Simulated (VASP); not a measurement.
Bulk BAs (zinc blende), strained as a thick (001) film would be (no vacuum or surfaces in the cell), under uniaxial in-plane strain along a face diagonal of the cubic cell, the other in-plane axis held at its unstrained length, normal axis and ions relaxed with PBEsol. Gaps from mBJ in VASP (PAW), over mesh and path in the film cell's folded zone.

| strain (%) | gap (eV) |
|---|---|
| -1 | 1.648 |
| +1 | 1.615 |

Question: Take the line through the two rows and predict the gap at +2 %.

Answer: The slope is -0.016 eV per cent, which gives 1.631 + (-0.016)(+2) = 1.60 eV. The run gave 1.50 eV, -0.10 eV from the line, so the dependence isn't linear over this range. At -2 % the gap is also lower, 1.53 eV: it falls with strain of either sign, as strain can split both the degenerate valence band top and the equivalent conduction band valleys of this indirect-gap crystal. A line drawn across zero strain averages the two opposite slopes and misses this.

Runs of the series that failed, ran out of time, didn't relax or are held back are left out.

The compound is BAs in the zinc blende structure.
